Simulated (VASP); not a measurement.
# Ti2Si13Sn in VASP: notebook

Runs on Ti2Si13Sn. Level: PBE. Tasks: single point.

Everything below comes from runs of VASP 6.6.1. Logs are shortened: lines on timing, memory, paths and dates and some standing lists are left out, and cuts for length are marked.

## 1. The cell of the first run

The cell holds a disordered packing, 16 atoms: a = 6.783 Å, b = 6.467 Å, c = 6.462 Å, α = 87.67°, β = 88.07°, γ = 90.59°.

## 2. Single point, PBE

File INCAR:

```
SYSTEM = Ti2Si13Sn
PREC = Accurate ; ENCUT = 520
EDIFF = 1E-6 ; ISMEAR = -1
SIGMA = 0.1482 ; LREAL = Auto
LASPH = .TRUE. ; NELM = 60
ALGO = Normal ; ISIF = 2
LWAVE = .FALSE. ; LCHARG = .FALSE.
GGA = PE ; ISYM = 0
NBANDS = 59
```

File KPOINTS:

```
Automatic mesh
0
Gamma
  1 1 1
  0.25 0.25 0.25
```

File POSCAR:

```
Ti2Si13Sn
1.0
    6.7816700000     -0.0349430000      0.1121080000
   -0.0349430000      6.4658950000      0.1319420000
    0.1121080000      0.1319420000      6.4600740000
Si Ti Sn
13 2 1
Direct
    0.7143106821      0.5529446026      0.1787938406
    1.0025875807      0.9625149265      0.1025978599
    0.0924226451      0.3718929143     -0.0288991446
    0.7668834567      0.1898020326      0.0303254064
    0.5475354822      0.6972359892      0.5713558670
    0.3183819154      0.5053315693      0.3262899747
    0.2898015974      0.1130873682      0.3571985319
    0.8866864023      0.5641736126      0.7078651368
    0.6843854216      0.3569303046      0.4750163575
    0.0252203585      0.6043066339      0.3580666677
    0.4112835491      0.1646792676      0.8560324095
    0.3454503355      0.8638642765      0.1411481159
    0.4178333916      0.5303440534      0.9799714181
    0.1901748947      0.8423015370      0.7838973553
    0.6996080667      0.8748324733      0.8286405377
    0.9664205612      0.1757708062      0.6291935622
```

Potentials or basis: VASP PAW PBE potentials, release 64 (Si, Ti_sv, Sn_d).

Launch:

```
$ cat potpaw_PBE.64/Si/POTCAR potpaw_PBE.64/Ti_sv/POTCAR potpaw_PBE.64/Sn_d/POTCAR > POTCAR
$ mpirun -np 1 vasp_std > vasp.out
```

OUTCAR:

```text
SYSTEM = Ti2Si13Sn
   PREC = Accurate
   ENCUT = 520
   EDIFF = 1E-6
   ISMEAR = -1
   LREAL = Auto
   LASPH = .TRUE.
   NELM = 60
   ISIF = 2
   GGA = PE
   ISYM = 0

 ion  position               nearest neighbor table
   1  0.714  0.553  0.179-   9 2.25  13 2.43  10 2.47   4 2.60   6 2.83   5 2.93  15 3.02   3 3.12

   2  0.003  0.963  0.103-   4 2.23  12 2.44  14 2.54   7 2.79  10 2.80   3 2.80  15 2.83  16 3.32

   3  0.092  0.372  0.971-  13 2.43   4 2.50   8 2.53  11 2.66  16 2.75   2 2.80   6 2.96  10 2.99
                             1 3.12
   4  0.767  0.190  0.030-   2 2.23   3 2.50  15 2.51   1 2.60  11 2.70  16 2.89   9 3.15
   5  0.548  0.697  0.571-  15 2.32   9 2.49   6 2.60   8 2.63  13 2.92  14 2.93   1 2.93
   6  0.318  0.505  0.326-  10 2.10  13 2.31   7 2.54  12 2.57   5 2.60   1 2.83   9 2.85   3 2.96

   7  0.290  0.113  0.357-  12 2.20   6 2.54   2 2.79  16 2.81
   8  0.887  0.564  0.708-  10 2.42   9 2.49  15 2.52   3 2.53   5 2.63  16 2.64  14 2.79
   9  0.684  0.357  0.475-   1 2.25  16 2.47   5 2.49   8 2.49   6 2.85  10 2.86   4 3.15
  10  0.025  0.604  0.358-   6 2.10   8 2.42   1 2.47   2 2.80   9 2.86   3 2.99  12 3.00  16 3.23

  11  0.411  0.165  0.856-  13 2.53  14 2.62  12 2.65   3 2.66   4 2.70  15 2.73  16 3.40
  12  0.345  0.864  0.141-   7 2.20   2 2.44  13 2.48   6 2.57  14 2.58  11 2.65  10 3.00
  13  0.418  0.530  0.980-   6 2.31   3 2.43   1 2.43  12 2.48  11 2.53  14 2.84   5 2.92  15 3.03

  14  0.190  0.842  0.784-   2 2.54  12 2.58  11 2.62   8 2.79  16 2.82  13 2.84   5 2.93
  15  0.700  0.875  0.829-   5 2.32   4 2.51   8 2.52  11 2.73   2 2.83  16 2.88   1 3.02  13 3.03

  16  0.966  0.176  0.629-   9 2.47   8 2.64   3 2.75   7 2.81  14 2.82  15 2.88   4 2.89  10 3.23
                             2 3.32  11 3.40

IMPORTANT INFORMATION: All symmetrisations will be switched off!
NOSYMM: (Re-)initialisation of all symmetry stuff for point group C_1.

----------------------------------------------------------------------------------------

                                     Primitive cell

  volume of cell :     283.0632

  direct lattice vectors                    reciprocal lattice vectors
     6.781670000 -0.034943000  0.112108000     0.147503286  0.000849726 -0.002577124
    -0.034943000  6.465895000  0.131942000     0.000849726  0.154727010 -0.003174925
     0.112108000  0.131942000  6.460074000    -0.002577124 -0.003174925  0.154906557

  length of vectors
     6.782686577  6.467335453  6.462393750     0.147528244  0.154761913  0.154960521

  position of ions in fractional coordinates (direct lattice)
     0.714310682  0.552944603  0.178793841
     0.002587581  0.962514926  0.102597860
     0.092422645  0.371892914  0.971100855
     0.766883457  0.189802033  0.030325406
     0.547535482  0.697235989  0.571355867
     0.318381915  0.505331569  0.326289975
[... 8 lines left out ...]
     0.699608067  0.874832473  0.828640538
     0.966420561  0.175770806  0.629193562

  ion indices of the primitive-cell ions
   primitive index   ion index
                 1           1
                 2           2
                 3           3
                 4           4
                 5           5
                 6           6
[... 8 lines left out ...]
                15          15
                16          16

----------------------------------------------------------------------------------------

 KPOINTS: Automatic mesh

Automatic generation of k-mesh.
 Grid dimensions read from file:
 generate k-points for:    1    1    1

 Generating k-lattice:

  Cartesian coordinates                     Fractional coordinates (reciprocal lattice)
     0.147503286  0.000849726 -0.002577124     1.000000000  0.000000000 -0.000000000
     0.000849726  0.154727010 -0.003174925     0.000000000  1.000000000  0.000000000
    -0.002577124 -0.003174925  0.154906557     0.000000000 -0.000000000  1.000000000

  Length of vectors
     0.147528244  0.154761913  0.154960521

  Shift w.r.t. Gamma in fractional coordinates (k-lattice)
     0.250000000  0.250000000  0.250000000

 Subroutine IBZKPT returns following result:
 ===========================================

 Found      1 irreducible k-points:

 Following reciprocal coordinates:
            Coordinates               Weight
  0.250000  0.250000  0.250000      2.000000
   k-points           NKPTS =      1   k-points in BZ     NKDIM =      1   number of bands    NBANDS=     59
   number of dos      NEDOS =    301   number of ions     NIONS =     16
   total plane-waves  NPLWV = 115200
   dimension x,y,z NGX =    50 NGY =   48 NGZ =   48
   dimension x,y,z NGXF=   100 NGYF=   96 NGZF=   96
   ions per type =              13   2   1
   NGX,Y,Z   is equivalent  to a cutoff of  12.26, 12.34, 12.35 a.u.
   NGXF,Y,Z  is equivalent  to a cutoff of  24.51, 24.68, 24.70 a.u.
 SYSTEM =  Ti2Si13Sn
   PREC   = accura    normal or accurate (medium, high low for compatibility)
   ISTART =      0    job   : 0-new  1-cont  2-samecut
   ICHARG =      2    charge: 1-file 2-atom 10-const
   ISPIN  =      1    spin polarized calculation?
   LNONCOLLINEAR =      F non collinear calculations
   LSORBIT =      F    spin-orbit coupling
   LASPH  =      T    aspherical Exc in radial PAW
   ENCUT  =  520.0 eV  38.22 Ry    6.18 a.u.  12.61 12.02 12.02*2*pi/ulx,y,z
   NELM   =     60;   NELMIN=  2; NELMDL= -5     # of ELM steps
   EDIFF  = 0.1E-05   stopping-criterion for ELM
   LREAL  =      T    real-space projection
   EDIFFG = 0.1E-04   stopping-criterion for IOM
   NSW    =      0    number of steps for IOM
   IBRION =     -1    ionic relax: 0-MD 1-quasi-New 2-CG
   NFREE  =      0    steps in history (QN), initial steepest desc. (CG)
   ISIF   =      2    stress and relaxation
   ISYM   =      0    0-nonsym 1-usesym 2-fastsym
   POTIM  = 0.5000    time-step for ionic-motion
   TEBEG  =    0.0;   TEEND  =   0.0 temperature during run
   PSTRESS=    0.0 pullay stress
   NELECT =      90.0000    total number of electrons
   NUPDOWN=      -1.0000    fix difference up-down
   EMIN   =  10.00;   EMAX   =-10.00  energy-range for DOS
   EFERMI =   0.00;   METHOD = LEGACY
   ISMEAR =    -1;   SIGMA  =   0.15  broadening in eV -4-tet -1-fermi 0-gaus
   EFERMI_NEDOS =   21; number of points for ismear=-14 and -15
   IALGO  =     38    algorithm
   IMIX   =      4    mixing-type and parameters
     AMIX     =   0.40;   BMIX     =  1.00
     AMIX_MAG =   1.60;   BMIX_MAG =  1.00
  volume/ion in A,a.u.               =      17.69       119.39
  Fermi-wavevector in a.u.,A,eV,Ry     =   1.117364  2.111511 16.986894  1.248501
  Thomas-Fermi vector in A             =   2.253986
   LORBIT       =      0    0 simple, 1 ext, 2 COOP (PROOUT), +10 PAW based schemes
   GGA     = PE    functional components
   LHFCALC =     F    Hartree Fock is set to
   AEXX    =    0.0000 exact exchange contribution
   IVDW    =     0    specifies the selected vdW correction
   LEPSILON=     F    determine dielectric tensor
   LRPA    =     F    only Hartree local field effects (RPA)
 non-spin polarized calculation
  energy-cutoff  :      520.00
  volume of cell :      283.06
 maximum number of plane-waves:      7631
 NGX is ok and might be reduce to    50
   NGX = 25   NGY = 25   NGZ = 23

 number of electron      90.0000004 magnetization

 Free energy of the ion-electron system (eV)
  ---------------------------------------------------
  ext. energy  EPLUGINS =         0.00000000
  ---------------------------------------------------
  free energy    TOTEN  =       -82.80928286 eV

  energy without entropy =      -82.05954231  energy(sigma->0) =      -82.43441259

 E-fermi :   7.9453     XC(G=0): -10.4304

 val. band max:        7.8867622994   @ k =   0.2500   0.2500   0.2500
 cond. band min:       8.0250318395   @ k =   0.2500   0.2500   0.2500
 fundamental gap:      0.1382695402
 Fermi energy:         7.9452872438

 k-point     1 :       0.2500    0.2500    0.2500
  band No.  band energies     occupation
      1     -49.1187      2.00000
      2     -49.0137      2.00000
      3     -25.5380      2.00000
      4     -25.4603      2.00000
      5     -25.3837      2.00000
      6     -25.3023      2.00000
[... 49 lines left out ...]
     56      10.0563      0.00000
     57      10.3429      0.00000
 [bands above 57 left out]

------------------------ aborting loop because EDIFF is reached ----------------------------------------

  FORCE on cell =-STRESS in cart. coord.  units (eV):
  Direction    XX          YY          ZZ          XY          YZ          ZX
  --------------------------------------------------------------------------------------
  -------------------------------------------------------------------------------------
  Total        7.7988717      2.6731365      9.5004300     -1.1761196      8.5610403      5.7266553
  in kB       44.1427058     15.1303268     53.7737643     -6.6570015     48.4566872     32.4136709
  external PRESSURE =      37.6822656 kB  Pullay stress =       0.0000000 kB

 VOLUME and BASIS-vectors are now :
 -----------------------------------------------------------------------------
  energy-cutoff  :      520.00
  volume of cell :      283.06
      direct lattice vectors                 reciprocal lattice vectors
     6.781670000 -0.034943000  0.112108000     0.147503286  0.000849726 -0.002577124
    -0.034943000  6.465895000  0.131942000     0.000849726  0.154727010 -0.003174925
     0.112108000  0.131942000  6.460074000    -0.002577124 -0.003174925  0.154906557

 POSITION                                       TOTAL-FORCE (eV/Angst)
 -----------------------------------------------------------------------------------
      4.84494      3.57391      1.30806         0.585329      0.603123     -1.435023
     -0.00458      6.23697      0.79008         0.576431     -1.319848      1.126320
      0.72265      2.52952      6.33281         0.540076      0.697553      0.369650
      5.19752      1.20444      0.30692        -1.798988      1.439587      0.248360
      3.75289      4.56451      3.84438        -1.868072     -1.581357     -1.523816
      2.17808      3.29935      2.21022         3.370223     -1.717498      0.638676
[... 8 lines left out ...]
      4.80684      5.74146      5.54694         0.021612      0.724883      1.810534
      6.61834      1.18576      4.19617         1.000918     -1.678169     -0.383656
 -----------------------------------------------------------------------------------
    total drift:                                0.007895      0.012428      0.026316

  FREE ENERGIE OF THE ION-ELECTRON SYSTEM (eV)
  ---------------------------------------------------
  free  energy   TOTEN  =       -82.8092828602 eV

  energy  without entropy=      -82.0595423127  energy(sigma->0) =      -82.43441259
```

Run time: 77 s. Hardware: 1 thread of Intel Xeon 8259CL, shared host; peak memory 0.32 GiB.

What came out:

```
Free energy   : -82.8093 eV
Pressure      : 3.8 GPa
Largest force : 3.836 eV/Å
```

Forces on the atoms (eV/Å):
```
Si   0.585  0.603 -1.435
Si   0.576 -1.320  1.126
Si   0.540  0.698  0.370
Si  -1.799  1.440  0.248
Si  -1.868 -1.581 -1.524
Si   3.370 -1.717  0.639
Si   0.017  1.680  1.278
Si   0.781  0.884  0.551
Si  -2.152 -0.391  0.376
Si  -3.278  1.931 -0.259
Si   0.612  0.187  0.660
Si   1.031 -0.029 -0.648
Si  -0.260 -0.397 -1.833
Ti   0.822 -1.033 -0.977
Ti   0.022  0.725  1.811
Sn   1.001 -1.678 -0.384
```

Caveat: the k points lie up to 0.97 Å⁻¹ apart; the atoms stand as in a frame of molecular dynamics; spin-orbit coupling is left out, which moves the levels of the heavy elements.

(Part 1 of 3 ends here.)
